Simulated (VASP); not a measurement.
# Hf2NbO2 (P6/mmm) in VASP: single point with PBE

Aim: the single point of Hf2NbO2 with PBE.

All numbers are computed with VASP 6.6.1; they aren't measurements. Logs are shortened: lines on timing, memory, paths and dates and some standing lists are left out, and cuts for length are marked.

## Step 1: The cell of the first run

Symmetry: P6/mmm, No. 191, hexagonal system. The conventional cell has a = 4.786 Å, b = 4.786 Å, c = 4.029 Å, α = 90.00°, β = 90.00°, γ = 120.00°. Hf (site symmetry -6m2) has 2 O at 2.01 Å and 3 Hf at 2.76 Å within 2.8 Å. Within 3.6 Å of Nb (site symmetry 6/mmm) lie 6 O at 2.76 Å and 12 Hf at 3.42 Å. O (site symmetry -6m2) has 2 Hf at 2.01 Å and 3 Nb at 2.76 Å and 3 O at 2.76 Å within 2.8 Å.

The cell was generated, and may not be a known phase.

## Step 2: Single point, PBE

INCAR

```
PREC = Accurate ; ENCUT = 600
EDIFF = 1E-6 ; ISMEAR = 0
SIGMA = 0.2 ; LREAL = False
LASPH = True ; NELM = 120
ALGO = Normal ; ISIF = 2
LWAVE = False ; LCHARG = False
GGA = PE ; NBANDS = 30
GGA_COMPAT = False
```

KPOINTS

```
Automatic mesh
0
Gamma
  4 4 5
```

POSCAR

```
Hf2NbO2
1.0
    4.7861342752     -0.0000000025      0.0000000000
   -2.3930671354      4.1449138695      0.0000000000
    0.0000000000      0.0000000000      4.0286354193
Hf Nb O
2 1 2
Direct
    0.3333333333      0.6666666667      0.5000000000
    0.6666666667      0.3333333333      0.5000000000
    0.0000000000      0.0000000000      0.0000000000
    0.3333333333      0.6666666667      0.0000000000
    0.6666666667      0.3333333333      0.0000000000
```

Potentials or basis: VASP PAW PBE potentials, release 64 (Hf_pv, Nb_sv, O).

The run is started by

```bash
cat potpaw_PBE.64/Hf_pv/POTCAR potpaw_PBE.64/Nb_sv/POTCAR potpaw_PBE.64/O/POTCAR > POTCAR
mpirun -np 1 vasp_std > vasp.out
```

OUTCAR:

```text
PREC = Accurate
   ENCUT = 600
   EDIFF = 1E-6
   ISMEAR = 0
   LREAL = False
   LASPH = True
   NELM = 120
   ISIF = 2
   GGA = PE

 ion  position               nearest neighbor table
   1  0.333  0.667  0.500-   4 2.01   4 2.01   2 2.76   2 2.76   2 2.76   3 3.42   3 3.42   3 3.42
                             3 3.42   3 3.42   3 3.42
   2  0.667  0.333  0.500-   5 2.01   5 2.01   1 2.76   1 2.76   1 2.76   3 3.42   3 3.42   3 3.42
                             3 3.42   3 3.42   3 3.42
   3  0.000  0.000  0.000-   1 3.42   2 3.42   1 3.42   2 3.42   1 3.42   1 3.42   2 3.42   2 3.42
                             2 3.42   2 3.42   1 3.42   1 3.42
   4  0.333  0.667  0.000-   1 2.01   1 2.01
   5  0.667  0.333  0.000-   2 2.01   2 2.01

  LATTYP: Found a hexagonal cell.
 ALAT       =     4.7861342752
 C/A-ratio  =     0.8417305465

  Lattice vectors:

 A1 = (   4.7861342752,  -0.0000000025,   0.0000000000)
 A2 = (  -2.3930671354,   4.1449138695,   0.0000000000)
 A3 = (   0.0000000000,   0.0000000000,   4.0286354193)

Analysis of symmetry for initial positions (statically):
=====================================================================
 Subroutine PRICEL returns:
 Original cell was already a primitive cell.

 Routine SETGRP: Setting up the symmetry group for a
 hexagonal supercell.

 Subroutine GETGRP returns: Found 24 space group operations
 (whereof 24 operations were pure point group operations)
 out of a pool of 24 trial point group operations.

The static configuration has the point symmetry D_6h.

Analysis of symmetry for dynamics (positions and initial velocities):
=====================================================================
 Subroutine PRICEL returns:
 Original cell was already a primitive cell.

 Routine SETGRP: Setting up the symmetry group for a
 hexagonal supercell.

 Subroutine GETGRP returns: Found 24 space group operations
 (whereof 24 operations were pure point group operations)
 out of a pool of 24 trial point group operations.

The dynamic configuration has the point symmetry D_6h.

 Subroutine INISYM returns: Found 24 space group operations
 (whereof 24 operations are pure point group operations),
 and found     1 'primitive' translations

----------------------------------------------------------------------------------------

                                     Primitive cell

  volume of cell :      79.9205

  direct lattice vectors                    reciprocal lattice vectors
     4.786134275 -0.000000003  0.000000000     0.208936888  0.120629768  0.000000000
    -2.393067135  4.144913869  0.000000000     0.000000000  0.241259537  0.000000000
     0.000000000  0.000000000  4.028635419     0.000000000  0.000000000  0.248223008

  length of vectors
     4.786134275  4.786134275  4.028635419     0.241259537  0.241259537  0.248223008

  position of ions in fractional coordinates (direct lattice)
     0.333333333  0.666666667  0.500000000
     0.666666667  0.333333333  0.500000000
     0.000000000  0.000000000  0.000000000
     0.333333333  0.666666667  0.000000000
     0.666666667  0.333333333  0.000000000

  ion indices of the primitive-cell ions
   primitive index   ion index
                 1           1
                 2           2
                 3           3
                 4           4
                 5           5

----------------------------------------------------------------------------------------

 KPOINTS: Automatic mesh

Automatic generation of k-mesh.
 Grid dimensions read from file:
 generate k-points for:    4    4    5

 Generating k-lattice:

  Cartesian coordinates                     Fractional coordinates (reciprocal lattice)
     0.052234222  0.030157442  0.000000000     0.250000000  0.000000000  0.000000000
     0.000000000  0.060314884  0.000000000     0.000000000  0.250000000  0.000000000
     0.000000000  0.000000000  0.049644602     0.000000000  0.000000000  0.200000000

  Length of vectors
     0.060314884  0.060314884  0.049644602

  Shift w.r.t. Gamma in fractional coordinates (k-lattice)
     0.000000000  0.000000000  0.000000000

 Subroutine IBZKPT returns following result:
 ===========================================

 Found     12 irreducible k-points:

 Following reciprocal coordinates:
            Coordinates               Weight
  0.000000  0.000000  0.000000      1.000000
  0.250000  0.000000  0.000000      6.000000
  0.500000  0.000000  0.000000      3.000000
  0.250000  0.250000  0.000000      6.000000
  0.000000  0.000000  0.200000      2.000000
  0.250000  0.000000  0.200000     12.000000
  0.500000  0.000000  0.200000      6.000000
  0.250000  0.250000  0.200000     12.000000
  0.000000  0.000000  0.400000      2.000000
  0.250000  0.000000  0.400000     12.000000
  0.500000  0.000000  0.400000      6.000000
  0.250000  0.250000  0.400000     12.000000
   k-points           NKPTS =     12   k-points in BZ     NKDIM =     12   number of bands    NBANDS=     30
   number of dos      NEDOS =    301   number of ions     NIONS =      5
   total plane-waves  NPLWV =  51200
   dimension x,y,z NGX =    40 NGY =   40 NGZ =   32
   dimension x,y,z NGXF=    80 NGYF=   80 NGZF=   64
   ions per type =               2   1   2
   NGX,Y,Z   is equivalent  to a cutoff of  13.89, 13.89, 13.21 a.u.
   NGXF,Y,Z  is equivalent  to a cutoff of  27.79, 27.79, 26.41 a.u.
 SYSTEM =  unknown system
   PREC   = accura    normal or accurate (medium, high low for compatibility)
   ISTART =      0    job   : 0-new  1-cont  2-samecut
   ICHARG =      2    charge: 1-file 2-atom 10-const
   ISPIN  =      1    spin polarized calculation?
   LNONCOLLINEAR =      F non collinear calculations
   LSORBIT =      F    spin-orbit coupling
   LASPH  =      T    aspherical Exc in radial PAW
   ENCUT  =  600.0 eV  44.10 Ry    6.64 a.u.   9.56  9.56  8.05*2*pi/ulx,y,z
   NELM   =    120;   NELMIN=  2; NELMDL= -5     # of ELM steps
   EDIFF  = 0.1E-05   stopping-criterion for ELM
   LREAL  =      F    real-space projection
   EDIFFG = 0.1E-04   stopping-criterion for IOM
   NSW    =      0    number of steps for IOM
   IBRION =     -1    ionic relax: 0-MD 1-quasi-New 2-CG
   NFREE  =      0    steps in history (QN), initial steepest desc. (CG)
   ISIF   =      2    stress and relaxation
   ISYM   =      2    0-nonsym 1-usesym 2-fastsym
   POTIM  = 0.5000    time-step for ionic-motion
   TEBEG  =    0.0;   TEEND  =   0.0 temperature during run
   PSTRESS=    0.0 pullay stress
   NELECT =      45.0000    total number of electrons
   NUPDOWN=      -1.0000    fix difference up-down
   EMIN   =  10.00;   EMAX   =-10.00  energy-range for DOS
   EFERMI =   0.00;   METHOD = LEGACY
   ISMEAR =     0;   SIGMA  =   0.20  broadening in eV -4-tet -1-fermi 0-gaus
   EFERMI_NEDOS =   21; number of points for ismear=-14 and -15
   IALGO  =     38    algorithm
   IMIX   =      4    mixing-type and parameters
     AMIX     =   0.40;   BMIX     =  1.00
     AMIX_MAG =   1.60;   BMIX_MAG =  1.00
  volume/ion in A,a.u.               =      15.98       107.87
  Fermi-wavevector in a.u.,A,eV,Ry     =   1.351843  2.554613 24.864364  1.827479
  Thomas-Fermi vector in A             =   2.479231
   LORBIT       =      0    0 simple, 1 ext, 2 COOP (PROOUT), +10 PAW based schemes
   GGA     = PE    functional components
   LHFCALC =     F    Hartree Fock is set to
   AEXX    =    0.0000 exact exchange contribution
   IVDW    =     0    specifies the selected vdW correction
   LEPSILON=     F    determine dielectric tensor
   LRPA    =     F    only Hartree local field effects (RPA)
 non-spin polarized calculation
 Gauss-broadening in eV      SIGMA  =   0.20
  energy-cutoff  :      600.00
  volume of cell :       79.92
 maximum number of plane-waves:      2722
 NGX is ok and might be reduce to    40
   NGX = 19   NGY = 19   NGZ = 17

 number of electron      45.0000000 magnetization

 Free energy of the ion-electron system (eV)
  ---------------------------------------------------
  ext. energy  EPLUGINS =         0.00000000
  ---------------------------------------------------
  free energy    TOTEN  =       -44.88432565 eV

  energy without entropy =      -44.79885472  energy(sigma->0) =      -44.84159019

 E-fermi :   6.6195     XC(G=0): -11.4172

 val. band max:        6.6168835567   @ k =   0.2500   0.0000   0.2000
 cond. band min:       6.6238472071   @ k =   0.5000   0.0000   0.4000
 fundamental gap:      0.0069636504
 Fermi energy:         6.6195401746

 k-point     1 :       0.0000    0.0000    0.0000
  band No.  band energies     occupation
      1     -49.6236      2.00000
      2     -25.7409      2.00000
      3     -25.7409      2.00000
      4     -25.3570      2.00000
      5     -24.5642      2.00000
      6     -24.5642      2.00000
[... 22 lines left out ...]
     29       8.0761      0.00000
     30       8.0761      0.00000

 k-point     2 :       0.2500    0.0000    0.0000
  band No.  band energies     occupation
      1     -49.6236      2.00000
      2     -25.7457      2.00000
      3     -25.7457      2.00000
      4     -25.3518      2.00000
      5     -24.5975      2.00000
      6     -24.4673      2.00000
[... 22 lines left out ...]
     29       8.4117      0.00000
     30       9.0276      0.00000

 k-point     3 :       0.5000    0.0000    0.0000
  band No.  band energies     occupation
      1     -49.6235      2.00000
      2     -25.7505      2.00000
      3     -25.7478      2.00000
      4     -25.3467      2.00000
      5     -24.6280      2.00000
      6     -24.3449      2.00000
[... 22 lines left out ...]
     29       8.7520      0.00000
     30       9.9553      0.00000

 k-point     4 :       0.2500    0.2500    0.0000
  band No.  band energies     occupation
      1     -49.6235      2.00000
      2     -25.7485      2.00000
      3     -25.7478      2.00000
      4     -25.3468      2.00000
      5     -24.6620      2.00000
      6     -24.2740      2.00000
[... 22 lines left out ...]
     29       8.9961      0.00000
     30       9.2850      0.00000

 k-point     5 :       0.0000    0.0000    0.2000
  band No.  band energies     occupation
      1     -49.6233      2.00000
      2     -25.7387      2.00000
      3     -25.7387      2.00000
      4     -25.3623      2.00000
      5     -24.5612      2.00000
      6     -24.5612      2.00000
[... 22 lines left out ...]
     29       8.3237      0.00000
     30       8.3237      0.00000

 k-point     6 :       0.2500    0.0000    0.2000
  band No.  band energies     occupation
      1     -49.6233      2.00000
      2     -25.7470      2.00000
      3     -25.7421      2.00000
      4     -25.3606      2.00000
      5     -24.5972      2.00000
      6     -24.4654      2.00000
[... 22 lines left out ...]
     29       8.5809      0.00000
     30       9.3861      0.00000

 k-point     7 :       0.5000    0.0000    0.2000
  band No.  band energies     occupation
      1     -49.6232      2.00000
      2     -25.7531      2.00000
      3     -25.7456      2.00000
      4     -25.3603      2.00000
      5     -24.6301      2.00000
      6     -24.3362      2.00000
[... 22 lines left out ...]
     29       8.9338      0.00000
     30      10.2617      0.00000

 k-point     8 :       0.2500    0.2500    0.2000
  band No.  band energies     occupation
      1     -49.6232      2.00000
      2     -25.7512      2.00000
      3     -25.7460      2.00000
      4     -25.3618      2.00000
      5     -24.6536      2.00000
      6     -24.3193      2.00000
[... 22 lines left out ...]
     29       8.9101      0.00000
     30       9.7839      0.00000

 k-point     9 :       0.0000    0.0000    0.4000
  band No.  band energies     occupation
      1     -49.6228      2.00000
      2     -25.7351      2.00000
      3     -25.7351      2.00000
      4     -25.3697      2.00000
      5     -24.5564      2.00000
      6     -24.5564      2.00000
[... 22 lines left out ...]
     29       9.5776      0.00000
     30       9.6005      0.00000

 k-point    10 :       0.2500    0.0000    0.4000
  band No.  band energies     occupation
      1     -49.6227      2.00000
      2     -25.7495      2.00000
      3     -25.7363      2.00000
      4     -25.3745      2.00000
      5     -24.5967      2.00000
      6     -24.5070      2.00000
[... 22 lines left out ...]
     29       9.3737      0.00000
     30       9.8058      0.00000

 k-point    11 :       0.5000    0.0000    0.4000
  band No.  band energies     occupation
      1     -49.6227      2.00000
      2     -25.7627      2.00000
      3     -25.7376      2.00000
      4     -25.3817      2.00000
      5     -24.6336      2.00000
      6     -24.4354      2.00000
[... 22 lines left out ...]
     29       9.3269      0.00000
     30      10.4199      0.00000

 k-point    12 :       0.2500    0.2500    0.4000
  band No.  band energies     occupation
      1     -49.6227      2.00000
      2     -25.7565      2.00000
      3     -25.7435      2.00000
      4     -25.3853      2.00000
      5     -24.6404      2.00000
      6     -24.4413      2.00000
[... 22 lines left out ...]
     29       9.7419      0.00000
     30       9.9811      0.00000

------------------------ aborting loop because EDIFF is reached ----------------------------------------

  FORCE on cell =-STRESS in cart. coord.  units (eV):
  Direction    XX          YY          ZZ          XY          YZ          ZX
  --------------------------------------------------------------------------------------
  -------------------------------------------------------------------------------------
  Total       -0.2497781     -0.2497781     -0.8401386     -0.0000000     -0.0000000      0.0000000
  in kB       -5.0073334     -5.0073334    -16.8423694     -0.0000000     -0.0000000      0.0000000
  external PRESSURE =      -8.9523454 kB  Pullay stress =       0.0000000 kB

 VOLUME and BASIS-vectors are now :
 -----------------------------------------------------------------------------
  energy-cutoff  :      600.00
  volume of cell :       79.92
      direct lattice vectors                 reciprocal lattice vectors
     4.786134275 -0.000000003  0.000000000     0.208936888  0.120629768  0.000000000
    -2.393067135  4.144913869  0.000000000     0.000000000  0.241259537  0.000000000
     0.000000000  0.000000000  4.028635419     0.000000000  0.000000000  0.248223008

 POSITION                                       TOTAL-FORCE (eV/Angst)
 -----------------------------------------------------------------------------------
      0.00000      2.76328      2.01432        -0.000000      0.000000     -0.000000
      2.39307      1.38164      2.01432         0.000000     -0.000000     -0.000000
      0.00000      0.00000      0.00000         0.000000     -0.000000     -0.000000
      0.00000      2.76328      0.00000        -0.000000     -0.000000      0.000000
      2.39307      1.38164      0.00000         0.000000      0.000000     -0.000000
 -----------------------------------------------------------------------------------
    total drift:                                0.000000     -0.000000     -0.000000

  FREE ENERGIE OF THE ION-ELECTRON SYSTEM (eV)
  ---------------------------------------------------
  free  energy   TOTEN  =       -44.8843256518 eV

  energy  without entropy=      -44.7988547210  energy(sigma->0) =      -44.84159019
```

Run time: 32 s. Hardware: 1 thread of Intel Xeon 8481C, shared host; peak memory 0.23 GiB.

Results:

- Free energy: -44.8843 eV
- Pressure: -0.9 GPa
- Band gap on the k mesh: zero (an odd number of electrons rules out a gap without spin polarisation)

Stress tensor (GPa, compression positive):
```
-0.50  0.00  0.00
 0.00 -0.50  0.00
 0.00  0.00 -1.68
```

Levels at points of the mesh, in eV from the Fermi level:
```tsv
k point	band 20	band 21	band 22	band 23	band 24	band 25
(0.00, 0.00, 0.00)	-0.70	-0.70	-0.06	0.15	0.15	0.20
(0.50, 0.00, 0.00)	-1.98	-1.77	-1.68	-0.63	-0.31	0.16
```

Caveat: the k points lie up to 0.38 Å⁻¹ apart, too coarse for converged energies and pressures of a metal; spin-orbit coupling is left out, which moves the levels of the heavy elements.
